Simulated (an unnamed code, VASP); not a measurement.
**CuF: VASP beside the unnamed code**

```xyz
4
Lattice="3.5087 0.0000 0.0000 -1.7543 3.0386 0.0000 0.0000 0.0000 5.0825" Properties=species:S:1:pos:R:3 pbc="T T T"
Cu    0.0000    2.0257    1.2706
Cu    1.7543    1.0129    3.8119
F     1.7543    1.0129    1.2706
F     0.0000    2.0257    3.8119
```

Alike in both runs: task single point; functional LDA; k mesh 12 × 12 × 6; occupations fermi-dirac, width 0.02 eV; no spin polarisation.

|  | VASP | unnamed code |
| --- | --- | --- |
| version | VASP 6.6.1 | unnamed code |
| potentials or method | VASP PAW LDA potentials, release 64 (Cu, F) | plane waves, PAW |
| plane-wave cutoff (eV) | 520 | 420 |
| valence electrons in the cell | 36 | 52 |

|  | VASP | unnamed code | unnamed code less VASP |
| --- | --- | --- | --- |
| pressure (GPa) | -5.3 | -5.6 | -0.29 |
| largest component of the traceless stress (GPa) | 1.58 | 2.02 | +0.444 |

The two sets of potentials don't hold the same shells in valence.

Caveats: the run has no spin polarisation.
